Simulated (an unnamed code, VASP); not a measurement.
# RbFeS3: VASP beside the unnamed code

One calculation is typed for both programs; each brings its own data sets. How far apart do they land? The cell is generated by rule, not measured, and may not be a known phase. The cell is taken from a series of runs on this material, whose earlier steps may have relaxed, scaled, displaced or heated it; both programs get it as it stands.

Calculated with the unnamed code; plane waves, with VASP 6.6.1 beside it; LDA.

The structure was built from a prototype and need not be the compound's stable phase.

## Step 1: Starting point

The structure is cubic, space group Pm-3m (No. 221). Conventional cell: a = 4.782 Å, b = 4.782 Å, c = 4.782 Å, α = 90.00°, β = 90.00°, γ = 90.00°. Rb has 12 S at 3.38 Å nearest. Nearest to Fe lie 6 S at 2.39 Å. Nearest to S lie 2 Fe at 2.39 Å and 4 Rb at 3.38 Å. Farther neighbours and most contacts between anions are not listed.

Structure file:

```cif
data_structure
_symmetry_space_group_name_H-M 'P 1'
_symmetry_Int_Tables_number 1
_cell_length_a 4.7817
_cell_length_b 4.7817
_cell_length_c 4.7817
_cell_angle_alpha 90.000
_cell_angle_beta 90.000
_cell_angle_gamma 90.000
_cell_volume 109.33
loop_
_atom_site_label
_atom_site_type_symbol
_atom_site_fract_x
_atom_site_fract_y
_atom_site_fract_z
_atom_site_occupancy
Rb1 Rb 0.00000 0.00000 0.00000 1
Fe2 Fe 0.50000 0.50000 0.50000 1
S3 S 0.50000 0.50000 0.00000 1
S4 S 0.50000 0.00000 0.50000 1
S5 S 0.00000 0.50000 0.50000 1
```

## Step 2: unnamed code: relaxation of cell and atoms, LDA

The unnamed code runs on its default PAW (the set named soft_2) files.

The relaxed volume is the usual yardstick between codes: in a stiff, nearly cubic crystal its relative difference is about their pressure difference at one cell divided by the bulk modulus.

Input file input.yaml:

```yaml
crystal:
  lattice:
    - [4.7817, 0.0, 0.0]
    - [0.0, 4.7817, 0.0]
    - [0.0, 0.0, 4.7817]
  atoms:
    - { symbol: Rb, position: [0.0, 0.0, 0.0] }
    - { symbol: Fe, position: [0.5, 0.5, 0.5] }
    - { symbol: S, position: [0.5, 0.5, 0.0] }
    - { symbol: S, position: [0.5, 0.0, 0.5] }
    - { symbol: S, position: [0.0, 0.5, 0.5] }
kpoints:
  mp_grid: { grid: [4, 4, 4] }
hamiltonian:
  xc: lda
scf:
  occupations: { method: fermi_dirac, width: 0.02 }
relax:
  f_tol: 0.01
  max_steps: 80
  cell: {}
```

Launch:

```console
dft run input.yaml --threads 4 --pin off --max-ram 9216MiB --backend cpu --events-out ev --progress --plain --runs-dir out
```

Numbers of over 12 decimals in the logs are rounded to 6 here.

Output:

```text
Engine: dft, x86_64-unknown-linux-gnu
Pseudopotentials: kind: paw
Pseudopotential: Rb, paw, valence charge 9, recommended cutoff 420 eV (normal), Rb.paw
Pseudopotential: Fe, paw, valence charge 16, recommended cutoff 420 eV (normal), Fe.paw
Pseudopotential: S, paw, valence charge 6, recommended cutoff 420 eV (normal), S.paw
Functional definition: SPW92
  exchange = slater_x
  correlation = pw_c
Crystal: 5 atoms, lattice volume = 109.332 Å³
Basis set: ecut = 420 eV, 2103 PW (Γ)
Bands: 27, of which v1, the nominal top of the filled ones, is band 22 counted from 1 (21 counted from 0)
Symmetry: 48 space group operations
Space group: Pm-3m (ITA 221), of the structure as read, at distance tolerance 4.8e-5 Å
k-points: 10 of 64
Non-local potential: Rb, projectors of the file, l = 0: 3, l = 1: 2, l = 2: 2
Non-local potential: Fe, projectors of the file, l = 0: 3, l = 1: 2, l = 2: 3, l = 3: 1
Non-local potential: S, projectors of the file, l = 0: 2, l = 1: 2, l = 2: 2
PAW form: soft (Blöchl's): semilocal exchange-correlation on the pseudo side does not see the compensation charge
PAW frozen core: Rb, regenerated for the run's functional, and the local potential with it (the file was generated under x = pbe(κ = 0.804, μ = 0.219515), c = pbe(β = 0.066725))
PAW frozen core: Fe, regenerated for the run's functional, and the local potential with it (the file was generated under x = pbe(κ = 0.804, μ = 0.219515), c = pbe(β = 0.066725))
PAW frozen core: S, regenerated for the run's functional, and the local potential with it (the file was generated under x = pbe(κ = 0.804, μ = 0.219515), c = pbe(β = 0.066725))
PAW one-centre angular grid: Rb, 110 points (default); XC on 64 Gauss nodes
PAW one-centre angular grid: Fe, 590 points (default); XC on 64 Gauss nodes
PAW one-centre angular grid: S, 110 points (default); XC on 64 Gauss nodes
Initial density: superposition of atomic densities (neutral atoms: chi_scale 0, normalization atom), corrected by the library's trained network
Initial wavefunctions: pseudopotential atomic-orbital guess
Functional: x = slater, c = lda
SCF iter   1: F=—  HF=-10199.830992 eV  |F-HF|=—  |Δ(HF+E_count)|=         —  Δρ=2.51e-2  dr2=9.23e-1  ethr=1.77e-3  ⟨swp⟩=7.2  Hψ=1275  notcnv=0
preconditioner: auto → Resta (q_TF=auto, 2.335 Å⁻¹)  ε∞=7.6  [insulator: Δε(μ)=0.072 eV  Ē_g=7.957 eV  σ=0.020 eV  W_gap=0.70  n_scr=26 (ndim 8)  ℏωp=20.4 eV  f_vac=0.000  D(μ)=7.25/eV (n_scr^D=80)  ε∞_Penn≈7.6]
SCF iter   2: F=—  HF=-10199.801506 eV  |F-HF|=—  |Δ(HF+E_count)|=   2.95e-2  Δρ=1.62e-2  dr2=3.78e-1  ethr=1.77e-3  ⟨swp⟩=1.0  Hψ=350  notcnv=0
SCF iter   3: F=—  HF=-10199.783334 eV  |F-HF|=—  |Δ(HF+E_count)|=   1.82e-2  Δρ=1.12e-3  dr2=4.52e-4  ethr=8.78e-4  ⟨swp⟩=1.0  Hψ=267  notcnv=0
SCF iter   4: F=—  HF=-10199.783391 eV  |F-HF|=—  |Δ(HF+E_count)|=   5.71e-5  Δρ=2.47e-4  dr2=4.03e-5  ethr=1.05e-6  ⟨swp⟩=2.1  Hψ=487  notcnv=0  defer=3
SCF iter   5: F=—  HF=-10199.783373 eV  |F-HF|=—  |Δ(HF+E_count)|=   1.78e-5  Δρ=5.01e-5  dr2=3.17e-6  ethr=9.37e-8  ⟨swp⟩=1.9  Hψ=321  notcnv=0  defer=3
SCF iter   6: F=—  HF=-10199.783372 eV  |F-HF|=—  |Δ(HF+E_count)|=   3.79e-7  Δρ=2.62e-5  dr2=5.42e-7  ethr=7.37e-9  ⟨swp⟩=1.7  Hψ=329  notcnv=0  defer=3
SCF iter   7: F=-10199.783372 eV  HF=-10199.783372 eV  |F-HF|=4.89e-8  |Δ(HF+E_count)|=   1.12e-7  Δρ=5.94e-6  dr2=4.81e-8  ethr=2.33e-10  ⟨swp⟩=4.5  Hψ=908  notcnv=0
SCF 1 converged in 7 iterations: F = -10199.783372 eV  dr2 = 4.81e-8
  greatest PAW one-centre occupation: 1.001 electrons in one spin orbital (limit 2), on the Fe atom at site 1 (counted from 0), in its partial waves of l = 1
relax step   1: F+E_penalty+E_count = -10199.78337232 eV  Δ(F+E_penalty+E_count) = +0.000e0 eV  max|allowed force component| = 1.707e-29 eV/Å  Δτ_max = 0.0000 Å  P = -10.152 GPa  Ω = 109.332 Å³  (7 SCF iters, dr2 threshold 1.00e-7 eV, accepted)
[...]
relax step   3: F+E_penalty+E_count = -10200.45682321 eV  Δ(F+E_penalty+E_count) = -5.050e-2 eV  max|allowed force component| = 3.008e-29 eV/Å  Δτ_max = 0.0000 Å  P = +1.717 GPa  Ω = 89.336 Å³  energy of the carried Pulay correction = +2.710e-3 eV  (7 SCF iters, dr2 threshold 5.00e-7 eV, accepted)
[...]
relax step   4: F+E_penalty+E_count = -10200.46582626 eV  Δ(F+E_penalty+E_count) = -9.003e-3 eV  max|allowed force component| = 5.404e-29 eV/Å  Δτ_max = 0.0000 Å  P = -0.147 GPa  Ω = 91.277 Å³  energy of the carried Pulay correction = +2.423e-3 eV  (6 SCF iters, dr2 threshold 5.00e-7 eV, accepted)
[...]
relax step   5: F+E_penalty+E_count = -10200.46592390 eV  Δ(F+E_penalty+E_count) = -9.764e-5 eV  max|allowed force component| = 2.371e-29 eV/Å  Δτ_max = 0.0000 Å  P = -0.005 GPa  Ω = 91.120 Å³  energy of the carried Pulay correction = +2.446e-3 eV  (6 SCF iters, dr2 threshold 5.42e-8 eV, accepted)
[...]
relax step   6: F+E_penalty+E_count = -10200.46422671 eV  Δ(F+E_penalty+E_count) = +1.697e-3 eV  max|allowed force component| = 2.001e-29 eV/Å  Δτ_max = 0.0000 Å  P = -0.012 GPa  Ω = 91.120 Å³  stress off target by 1.16e-2 GPa  SCF on the basis re-selected at this cell (its energy is not comparable with the rows above)  (6 SCF iters)
basis re-selected at this cell: Δ(F+E_penalty+E_count) = +1.697e-3 eV, ΔP = -0.006 GPa vs the last step (what re-selecting the basis moved, of the pressure what is left beyond the Pulay correction that the steps carried, after the strain that the cell walked since its last selection, with what the two solves' SCF thresholds leave and, on support functions, any second-order correction that the steps lacked; it is no m [...]
SCF converged after 6 iterations
Free energy (F): -10200.464227 eV
Harris-Foulkes:  -10200.464227 eV  (|F-HF|=1.82e-11)
Internal energy: -10200.447701 eV  (E = F + TS)
E sigma→0 (E₀):  -10200.455964 eV
Entropy (-TS):   -0.016526 eV (-3.305 meV/atom)
Fermi energy:    8.357339 eV
--- Per-component energies (eV) ---
  E_band       = -363.461874
  E_kinetic    = 870.573144
  E_local      = -4199.969503  (includes V_loc(G=0)·N_el)
  E_nonlocal   = 487.967930
  E_hartree    = 1691.832115
  E_xc         = -536.783515
  E_vxc        = -553.512316  (∫ρ·V_xc dr)
  E_paw        = -5533.825728  (= ΣΔE_a)
  E_vpaw       = -352.186365  (= ΣTr[D̂ρ^β])
  E_aug_tail   = 0.000772  (compensation charges beyond the density's cutoff)
  E_ewald      = -2981.375304
  E_core_change = 1.132387  (= ΣΔE_core)
  E_smearing   = -0.016526  (= −TS)
  E_closure    = 0.000000  (closes the sum)
  Σ components = -10200.464227   (vs F -10200.464227, Δ=0.00e0)
--- Forces (eV/Å), atoms counted from 1 ---
  atom   1  Rb     0.00000000     0.00000000     0.00000000
  atom   2  Fe     0.00000000     0.00000000     0.00000000
  atom   3  S      0.00000000    -0.00000000     0.00000000
  atom   4  S     -0.00000000     0.00000000     0.00000000
  atom   5  S      0.00000000    -0.00000000    -0.00000000
  max |Σ_I F_I| component: 2.62e-29 eV/Å
--- Stress (GPa, compression-positive) ---
       -0.011625       0.000000       0.000000
        0.000000      -0.011625       0.000000
        0.000000       0.000000      -0.011625
  P = ⅓ Tr σ = -0.0116 GPa (-0.116 kbar)
--- Relaxed structure (5 steps of the walk, 5 accepted, 1 SCFs on fresh bases) ---
  F+E_penalty+E_count = -10200.46422671 eV   max|allowed force component| = 2.001e-29 eV/Å   (the final SCF, on the basis selected at the relaxed cell)
  cell:  # Å, volume = 91.1203 Å³
    - [4.499923, 0, 0]
    - [0, 4.499923, 0]
    - [0, 0, 4.499923]
  atoms:
    - { symbol: Rb, position: [0, 0, 0] }
    - { symbol: Fe, position: [0.5, 0.5, 0.5] }
    - { symbol: S, position: [0.5, 0.5, 0] }
    - { symbol: S, position: [0.5, 0, 0.5] }
    - { symbol: S, position: [0, 0.5, 0.5] }
```

The job ended after 3.4 s (4 threads of Intel Xeon Platinum 8488C (Sapphire Rapids), shared host; peak memory 0.47 GiB).

In the SCF lines HF is the Harris–Foulkes energy and dr2 the Hartree energy of the density residual, in eV; the loop may stop once dr2 is under the threshold and the program's other checks hold. Hψ counts applications of the Hamiltonian.

[end of part 1 of 2]

[Lines on the potential files, build, host, timing and source positions are cut from VASP's logs without a mark.]

[Logs are printed without paths, hosts, clocks, repeated set-up lines and the standing remarks that a program may print on its own settings, such as how far it seeks lower states.]

[Hosts, paths, dates, database ids (printed as entryN), source tags and the programs' standing remarks are cut or masked in the printed files.]

[VASP runs that did not converge can be left out without a line of their own.]
